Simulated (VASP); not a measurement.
Output of a VASP run:

### OSZICAR
```
       N       E                     dE             d eps       ncg     rms          rms(c)
DAV:   1     0.917853021353E+02    0.91785E+02   -0.10573E+04  1052   0.128E+03
DAV:   2    -0.369703494737E+01   -0.95482E+02   -0.91600E+02  1154   0.265E+02
DAV:   3    -0.661202662389E+01   -0.29150E+01   -0.29109E+01  1178   0.418E+01
DAV:   4    -0.662835193202E+01   -0.16325E-01   -0.16324E-01  1160   0.371E+00
DAV:   5    -0.662854074154E+01   -0.18881E-03   -0.18881E-03  1172   0.388E-01    0.863E+00
DAV:   6    -0.644894217739E+01    0.17960E+00   -0.37732E-01  1034   0.494E+00    0.542E+00
DAV:   7    -0.643769910640E+01    0.11243E-01   -0.91603E-02  1106   0.215E+00    0.191E+00
DAV:   8    -0.643563973589E+01    0.20594E-02   -0.14477E-02  1016   0.102E+00    0.101E-01
DAV:   9    -0.643552422898E+01    0.11551E-03   -0.63245E-04  1112   0.237E-01    0.418E-02
DAV:  10    -0.643551914801E+01    0.50810E-05   -0.14743E-04  1040   0.100E-01    0.200E-02
DAV:  11    -0.643551824623E+01    0.90178E-06   -0.15036E-05  1100   0.309E-02    0.110E-02
DAV:  12    -0.643551840639E+01   -0.16016E-06   -0.72593E-07   652   0.852E-03
   1 F= 0.78658037E+00 E0= 0.78660392E+00  d E =0.786580E+00
       N       E                     dE             d eps       ncg     rms          rms(c)
DAV:   1    -0.111709399497E+02   -0.47354E+01   -0.10946E+02   992   0.101E+02    0.168E+01
DAV:   2    -0.576980521695E+01    0.54011E+01   -0.11951E+01   986   0.413E+01    0.535E+00
DAV:   3    -0.511608696176E+01    0.65372E+00   -0.20795E+00  1058   0.159E+01    0.270E+00
DAV:   4    -0.510647504685E+01    0.96119E-02   -0.62327E-02  1058   0.250E+00    0.147E+00
DAV:   5    -0.510460036141E+01    0.18747E-02   -0.10059E-02  1082   0.100E+00    0.258E-01
DAV:   6    -0.510487324739E+01   -0.27289E-03   -0.81804E-04  1106   0.261E-01    0.810E-02
DAV:   7    -0.510485034463E+01    0.22903E-04   -0.46201E-05  1022   0.520E-02    0.202E-02
DAV:   8    -0.510485111841E+01   -0.77378E-06   -0.28183E-06   942   0.178E-02
   2 F= 0.92118861E+00 E0= 0.92118928E+00  d E =0.134608E+00
       N       E                     dE             d eps       ncg     rms          rms(c)
DAV:   1    -0.807314352145E+01   -0.29683E+01   -0.40565E+01   986   0.679E+01    0.867E+00
DAV:   2    -0.632986324657E+01    0.17433E+01   -0.31455E+00   980   0.169E+01    0.384E+00
DAV:   3    -0.603996184821E+01    0.28990E+00   -0.96110E-01   980   0.983E+00    0.308E+00
DAV:   4    -0.603307663088E+01    0.68852E-02   -0.24255E-02  1046   0.146E+00    0.781E-01
DAV:   5    -0.603186765732E+01    0.12090E-02   -0.41817E-03  1112   0.734E-01    0.691E-02
DAV:   6    -0.603184913243E+01    0.18525E-04   -0.20898E-04  1010   0.142E-01    0.246E-02
DAV:   7    -0.603184877030E+01    0.36213E-06   -0.49654E-06  1036   0.247E-02
   3 F= 0.69392182E+00 E0= 0.69392182E+00  d E =-.926586E-01
       N       E                     dE             d eps       ncg     rms          rms(c)
DAV:   1    -0.602157533801E+01    0.10274E-01   -0.89015E-03   992   0.956E-01    0.129E-01
DAV:   2    -0.602117392634E+01    0.40141E-03   -0.77620E-04   980   0.283E-01    0.530E-02
DAV:   3    -0.602111286996E+01    0.61056E-04   -0.22119E-04   986   0.152E-01    0.375E-02
DAV:   4    -0.602111172752E+01    0.11424E-05   -0.68413E-06  1064   0.234E-02    0.615E-03
DAV:   5    -0.602111158713E+01    0.14039E-06   -0.77072E-07   508   0.965E-03
   4 F= 0.69384320E+00 E0= 0.69384320E+00  d E =-.927372E-01
```

**OUTCAR**
```
------------------------ aborting loop because EDIFF is reached ----------------------------------------
  FORCE on cell =-STRESS in cart. coord.  units (eV):
  Direction    XX          YY          ZZ          XY          YZ          ZX
  --------------------------------------------------------------------------------------
  Total        6.6956350      6.6956350      6.6956350      0.0000000      0.0000000     -0.0000000
  in kB      299.1368629    299.1368629    299.1368629      0.0000000      0.0000000     -0.0000000
  external PRESSURE =      -0.8631371 kB  Pullay stress =     300.0000000 kB
  volume of cell :       35.86
      direct lattice vectors                 reciprocal lattice vectors
     3.297697438  0.000000000 -0.000000000     0.303241889  0.000000000  0.000000000
     0.000000000  3.297697438  0.000000000     0.000000000  0.303241889  0.000000000
    -0.000000000  0.000000000  3.297697438     0.000000000  0.000000000  0.303241889
  FREE ENERGIE OF THE ION-ELECTRON SYSTEM (eV)
  ---------------------------------------------------
  free  energy   TOTEN  =        -6.0211115871 eV

  energy  without entropy=       -6.0211115871  energy(sigma->0) =       -6.02111159
  enthalpy is  TOTEN    =         0.6938431993 eV   P V=        6.7149547864

 reached required accuracy - stopping structural energy minimisation
```
(Selected blocks of OUTCAR.)

File POSCAR:
```
TlCl
1
    3.3787100008     0.0000000000     0.0000000000
    0.0000000000     3.3787100008     0.0000000000
    0.0000000000     0.0000000000     3.3787100008
Tl Cl
1 1
Direct
  0.0000000000   0.0000000000   0.0000000000
  0.5000000000   0.5000000000   0.5000000000
```

Write an INCAR and KPOINTS that could have produced this output.

Several could match; the one computed here: the input of the run itself, LDA (Ceperley-Alder, Perdew-Zunger), plane waves, VASP's LDA PAW potentials (set 64).

### KPOINTS
```
Automatic mesh
0
Gamma
8 8 8
0 0 0
```

**INCAR**
```
ALGO = Normal
EDIFF = 1E-6
EDIFFG = -0.02
ENCUT = 500
IBRION = 2
ISIF = 3
ISMEAR = 0
LASPH = T
LCHARG = F
LMAXMIX = 4
LREAL = F
LWAVE = F
NELM = 100
NSW = 40
PREC = Accurate
PSTRESS = 300
SIGMA = 0.05
SYSTEM = TlCl
```

POTCAR, in this order: Tl_d Cl (LDA.64 set). Program: vasp_std.

Energy and stress use the plane-wave basis of the starting cell.

The compound is TlCl in the CsCl type structure. This run relaxes it under an external pressure of 30 GPa. Symmetry was kept, so distortions that lower it aren't found.
